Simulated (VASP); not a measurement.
Computed with r2SCAN meta-GGA, VASP's PBE PAW potentials (set 64) (plane waves; VASP).

VASP ran on this input.

INCAR:
```
! general
SYSTEM =SnS2
PREC   =Accurate
ENCUT  =520
LREAL  =.FALSE.   ! projection in real space or not
LASPH  =.TRUE.   ! aspherical one-centre terms

! electronic loop
EDIFF  =1E-7
NELM   =100   ! most electronic steps
ALGO   =Normal   ! blocked Davidson
LMAXMIX=4   ! l cut-off of mixed one-centre charges
LMIXTAU=.TRUE.

! smearing
ISMEAR =-5

! functional
METAGGA=R2SCAN

! ions
ISIF   =2   ! forces and stress, cell fixed

! output
LWAVE  =.FALSE.
LCHARG =.FALSE.
LORBIT =11
NEDOS  =601   ! DOS grid
```

**KPOINTS**
```
Automatic mesh
0
Gamma
8 8 4
0 0 0
```

File POSCAR:
```
SnS2
1
    1.8354234212    -3.1790468998     0.0000000000
    1.8354234212     3.1790468998     0.0000000000
    0.0000000000     0.0000000000     6.2445114841
Sn S
1 2
Direct
  0.0000000000   0.0000000000   0.0000000000
  0.3333330000   0.6666670000   0.2342000724
  0.6666670000   0.3333330000   0.7657999276
```

File KPOINTS_OPT:
```
k-points along high-symmetry lines
6
Line-mode
Reciprocal
  0.000000   0.000000   0.000000 ! GAMMA
  0.500000  -0.000000   0.000000 ! M

  0.500000  -0.000000   0.000000 ! M
  0.333333   0.333333   0.000000 ! K

  0.333333   0.333333   0.000000 ! K
  0.000000   0.000000   0.000000 ! GAMMA

  0.000000   0.000000   0.000000 ! GAMMA
  0.000000   0.000000   0.500000 ! A

  0.000000   0.000000   0.500000 ! A
  0.500000  -0.000000   0.500000 ! L

  0.500000  -0.000000   0.500000 ! L
  0.333333   0.333333   0.500000 ! H

  0.333333   0.333333   0.500000 ! H
  0.000000   0.000000   0.500000 ! A

  0.500000  -0.000000   0.500000 ! L
  0.500000  -0.000000   0.000000 ! M

  0.333333   0.333333   0.500000 ! H
  0.333333   0.333333   0.000000 ! K
```

POTCAR, in this order: Sn_d S (PBE.64 set). Program: vasp_std.

Output

### OUTCAR
```
 ion  position               nearest neighbor table
   1  0.000  0.000  0.000-   2 2.57   3 2.57   3 2.57   2 2.57   3 2.57   2 2.57
   2  0.333  0.667  0.234-   1 2.57   1 2.57   1 2.57
   3  0.667  0.333  0.766-   1 2.57   1 2.57   1 2.57
  LATTYP: Found a hexagonal cell.
 ALAT       =     3.6708470856
 C/A-ratio  =     1.7011091278
 Subroutine PRICEL returns:
 Original cell was already a primitive cell.
 Subroutine GETGRP returns: Found 12 space group operations
The static configuration has the point symmetry D_3d.
The dynamic configuration has the point symmetry D_3d.
 Subroutine INISYM returns: Found 12 space group operations
 Subroutine IBZKPT returns following result:
 Found     35 irreducible k-points:

 Following reciprocal coordinates:
            Coordinates               Weight
  0.000000  0.000000  0.000000      1.000000
  0.125000  0.000000  0.000000      6.000000
  0.250000  0.000000  0.000000      6.000000
  0.375000  0.000000  0.000000      6.000000
  0.500000  0.000000  0.000000      3.000000
  0.125000  0.125000  0.000000      6.000000
  0.250000  0.125000  0.000000     12.000000
  0.375000  0.125000  0.000000     12.000000
  0.250000  0.250000  0.000000      6.000000
  0.375000  0.250000  0.000000      6.000000
  0.000000  0.000000  0.250000      2.000000
  0.125000  0.000000  0.250000      6.000000
  0.000000  0.125000  0.250000      6.000000
  0.250000  0.000000  0.250000      6.000000
  0.000000  0.250000  0.250000      6.000000
  0.375000  0.000000  0.250000      6.000000
  0.000000  0.375000  0.250000      6.000000
  0.500000  0.000000  0.250000      6.000000
  0.125000  0.125000  0.250000     12.000000
  0.250000  0.125000  0.250000     12.000000
 -0.125000  0.375000  0.250000     12.000000
  0.375000  0.125000  0.250000     12.000000
...
```

OSZICAR:
```
       N       E                     dE             d eps       ncg     rms          rms(c)
DAV:   1     0.178862044730E+03    0.17886E+03   -0.13094E+04  1191   0.182E+03
DAV:   2    -0.238596275548E+02   -0.20272E+03   -0.19942E+03  1335   0.418E+02
DAV:   3    -0.465206850519E+02   -0.22661E+02   -0.22335E+02  1525   0.129E+02
DAV:   4    -0.472628860793E+02   -0.74220E+00   -0.74126E+00  1470   0.251E+01
DAV:   5    -0.472852153261E+02   -0.22329E-01   -0.22326E-01  1907   0.423E+00    0.909E+00
DAV:   6    -0.441304467356E+02    0.31548E+01   -0.20980E+00  1555   0.240E+01    0.711E+00
DAV:   7    -0.410011104473E+02    0.31293E+01   -0.90341E-01  1359   0.702E+00    0.198E+00
DAV:   8    -0.422379759055E+02   -0.12369E+01   -0.10781E+00  1231   0.843E+00    0.144E+00
DAV:   9    -0.419420827073E+02    0.29589E+00   -0.17225E-01  1298   0.369E+00    0.705E-01
DAV:  10    -0.421179397813E+02   -0.17586E+00   -0.48464E-02  1239   0.211E+00    0.461E-01
DAV:  11    -0.422294655663E+02   -0.11153E+00   -0.70026E-02  1241   0.239E+00    0.676E-02
DAV:  12    -0.422301280403E+02   -0.66247E-03   -0.79588E-03  1571   0.887E-01    0.165E-01
DAV:  13    -0.422326724165E+02   -0.25444E-02   -0.16378E-03  1348   0.456E-01    0.632E-02
DAV:  14    -0.422321387776E+02    0.53364E-03   -0.53742E-04  1272   0.238E-01    0.293E-02
DAV:  15    -0.422328455689E+02   -0.70679E-03   -0.52460E-04  1236   0.270E-01    0.600E-02
DAV:  16    -0.422327579104E+02    0.87659E-04   -0.82099E-05  1277   0.990E-02    0.247E-02
DAV:  17    -0.422328094245E+02   -0.51514E-04   -0.10672E-05  1559   0.330E-02    0.974E-03
DAV:  18    -0.422328345387E+02   -0.25114E-04   -0.19521E-05  1323   0.432E-02    0.920E-03
DAV:  19    -0.422328397980E+02   -0.52594E-05   -0.22690E-06  1350   0.168E-02    0.442E-03
DAV:  20    -0.422328361258E+02    0.36722E-05   -0.10025E-06  1242   0.106E-02    0.156E-03
DAV:  21    -0.422328376204E+02   -0.14946E-05   -0.84902E-08  1105   0.285E-03    0.567E-04
DAV:  22    -0.422328385985E+02   -0.97817E-06   -0.17138E-08   692   0.145E-03    0.808E-04
DAV:  23    -0.422328385138E+02    0.84694E-07   -0.29068E-09   634   0.568E-04
   1 F= -.42232839E+02 E0= -.42232839E+02  d E =0.000000E+00
       N       E                     dE             ncg
       N       E                     dE             ncg
```

**OUTCAR**
```
------------------------ aborting loop because EDIFF is reached ----------------------------------------
  FORCE on cell =-STRESS in cart. coord.  units (eV):
  Direction    XX          YY          ZZ          XY          YZ          ZX
  --------------------------------------------------------------------------------------
  Total        0.0341989      0.0341989     -0.0001178      0.0000000     -0.0000000      0.0000000
  in kB        0.7519022      0.7519024     -0.0025910      0.0000000     -0.0000000      0.0000000
  external PRESSURE =       0.5004045 kB  Pullay stress =       0.0000000 kB
  volume of cell :       72.87
      direct lattice vectors                 reciprocal lattice vectors
     1.835423421 -3.179046900  0.000000000     0.272416705 -0.157279844  0.000000000
     1.835423421  3.179046900  0.000000000     0.272416705  0.157279844  0.000000000
     0.000000000  0.000000000  6.244511484     0.000000000  0.000000000  0.160140630
 POSITION                                       TOTAL-FORCE (eV/Angst)
 -----------------------------------------------------------------------------------
      0.00000      0.00000      0.00000         0.000000      0.000000      0.000000
      1.83542      1.05968      1.46247        -0.000000      0.000000     -0.000695
      1.83542     -1.05968      4.78205        -0.000000     -0.000000      0.000695
 -----------------------------------------------------------------------------------
    total drift:                               -0.000000      0.000000      0.000000
  FREE ENERGIE OF THE ION-ELECTRON SYSTEM (eV)
  ---------------------------------------------------
  free  energy   TOTEN  =       -42.2328385138 eV

  energy  without entropy=      -42.2328385138  energy(sigma->0) =      -42.23283851

 total charge

# of ion       s       p       d       tot
------------------------------------------
    1        0.977   1.067  10.152  12.196
    2        1.351   2.365   0.000   3.717
    3        1.351   2.365   0.000   3.717
--------------------------------------------------
tot          3.680   5.798  10.152  19.630
```
(Selected blocks of OUTCAR.)

**OUTCAR**
```
 val. band max:        3.4682737703   @ k =   0.1250   0.0000   0.2500

 cond. band min:       5.4007673599   @ k =   0.5000   0.0000   0.5000


 Fermi energy:         3.5048184245

 k-point     1 :       0.0000    0.0000    0.0000
  band No.  band energies     occupation
      1     -17.9409      2.00000
      2     -17.9408      2.00000
      3     -17.8759      2.00000
      4     -17.8539      2.00000
      5     -17.8539      2.00000
      6     -10.5807      2.00000
      7      -8.6262      2.00000
      8      -1.7499      2.00000
      9       2.9421      2.00000
     10       2.9422      2.00000
     11       3.2904      2.00000
     12       3.2904      2.00000
     13       3.3745      2.00000
     14       6.0260      0.00000
     15       7.7997      0.00000
     16       9.4376      0.00000
     17       9.4376      0.00000

 k-point     2 :       0.1250    0.0000    0.0000
  band No.  band energies     occupation
      1     -17.9525      2.00000
      2     -17.9333      2.00000
      3     -17.8695      2.00000
      4     -17.8584      2.00000
      5     -17.8520      2.00000
      6     -10.4049      2.00000
      7      -8.5012      2.00000
      8      -1.7379      2.00000
      9       1.7317      2.00000
     10       2.4524      2.00000
     11       2.6856      2.00000
     12       3.3794      2.00000
     13       3.4527      2.00000
     14       6.7001      0.00000
     15       8.4658      0.00000
     16       9.3069      0.00000
     17       9.7930      0.00000

 k-point     3 :       0.2500    0.0000    0.0000
  band No.  band energies     occupation
      1     -17.9835      2.00000
      2     -17.9192      2.00000
      3     -17.8731      2.00000
      4     -17.8472      2.00000
      5     -17.8428      2.00000
      6      -9.9012      2.00000
      7      -8.2022      2.00000
      8      -1.9855      2.00000
      9       0.2425      2.00000
     10       1.5538      2.00000
     11       1.7627      2.00000
...
```

The path is coarsely sampled, so an indirect gap can come out somewhat too large. Unless said otherwise, spin-orbit coupling is left out, though it shifts the bands of the heavy elements here.

The compound is SnS2 in the 1T layered structure. It was relaxed first, which changed the volume by +7 %.
